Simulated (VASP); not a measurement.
Computed with PBE GGA, VASP's PBE PAW potentials (set 64) (plane waves; VASP).

The input files of a VASP run:

**KPOINTS**
```
Automatic mesh
0
Gamma
6 6 6
0 0 0
```

### INCAR
```
! general
SYSTEM  = GaN
PREC    = Accurate
ENCUT   = 400   ! plane-wave cut-off (eV)
LREAL   = .FALSE.
LASPH   = .TRUE.

! electronic loop
EDIFF   = 1E-6   ! SCF stop (eV)
NELM    = 100
ALGO    = Normal
LMAXMIX = 4   ! l cut-off of mixed one-centre charges

! smearing
ISMEAR  = 0   ! Gaussian
SIGMA   = 0.01   ! width (eV)

! functional
GGA     = PE   ! PBE

! ions
ISIF    = 2   ! forces and stress, cell fixed

! output
LWAVE   = .FALSE.
LCHARG  = .FALSE.
```

**POSCAR**
```
GaN
1
    0.0000000000     2.3019500000     2.3019500000
    2.3019500000     0.0000000000     2.3019500000
    2.3019500000     2.3019500000     0.0000000000
Ga N
1 1
Direct
  0.0000000000   0.0000000000   0.0000000000
  0.7500000000   0.7500000000   0.7500000000
```

File KPOINTS_OPT:
```
k-points along high-symmetry lines
10
Line-mode
Reciprocal
  0.000000   0.000000   0.000000 ! GAMMA
 -0.500000  -0.500000   0.000000 ! X

 -0.500000  -0.500000   0.000000 ! X
 -0.375000  -0.375000   0.250000 ! U

 -0.375000   0.000000   0.375000 ! K
  0.000000   0.000000   0.000000 ! GAMMA

  0.000000   0.000000   0.000000 ! GAMMA
  0.000000   0.000000   0.500000 ! L

  0.000000   0.000000   0.500000 ! L
 -0.500000  -0.250000   0.250000 ! W

 -0.500000  -0.250000   0.250000 ! W
 -0.500000  -0.500000   0.000000 ! X
```

POTCAR, in this order: Ga_d N (PBE.64 set). Program: vasp_std.

At this cut-off the stress carries a Pulay error, which pulls relaxed volumes low.

Estimate the energy per atom (σ→0), pressure, band gap (over mesh and band path).

| Item | Value |
|---|---|
| energy per atom (σ→0) | -6.069 eV/atom |
| band gap (over mesh and band path) | 1.30 eV |
| pressure | -8.85 GPa |

**OSZICAR**
```
...
DAV:  11    -0.121371990743E+02    0.79415E-04   -0.30614E-04   596   0.340E-01    0.976E-03
DAV:  12    -0.121372039257E+02   -0.48515E-05   -0.26309E-05   449   0.784E-02    0.744E-03
DAV:  13    -0.121372038341E+02    0.91623E-07   -0.19573E-06   425   0.130E-02
   1 F= -.12137204E+02 E0= -.12137204E+02  d E =-.449884E-14
       N       E                     dE             ncg
       N       E                     dE             ncg
       N       E                     dE             ncg
       N       E                     dE             ncg
```

The structure is zinc-blende GaN from a computed database's entry, with the cell stretched evenly, which adds to the negative pressure; how it stands against other phases isn't given here. The cell was not relaxed at this level.
